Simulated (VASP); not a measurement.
Here is the system:

```
IrO2
1.0
    4.50000     0.00000     0.00000
    0.00000     4.50000     0.00000
    0.00000     0.00000     3.15000
Ir O
2 4
Direct
  0.00000   0.00000   0.00000
  0.50000   0.50000   0.50000
  0.30800   0.30800   0.00000
  0.80800   0.19200   0.50000
  0.19200   0.80800   0.50000
  0.69200   0.69200   0.00000
```

Method: PBEsol GGA, VASP's PBE PAW potentials (set 64) (plane waves; VASP). Numerical set-up: 400 eV cut-off, 5×5×8 Γ-centred mesh, Fermi-Dirac smearing of 0.050 eV, potentials Ir O.

At this cut-off the stress carries a Pulay error, which pulls relaxed volumes low.

**Question.** Give the stress tensor in GPa (positive for a compressed cell).

**Answer.** 
```
-7.34   0.00   0.00
 0.00  -7.34   0.00
 0.00   0.00  -5.10
```
The pressure is its mean diagonal, -6.59 GPa.

The structure is a typed IrO2 crystal (P4_2/mnm). The cell was not relaxed at this level.
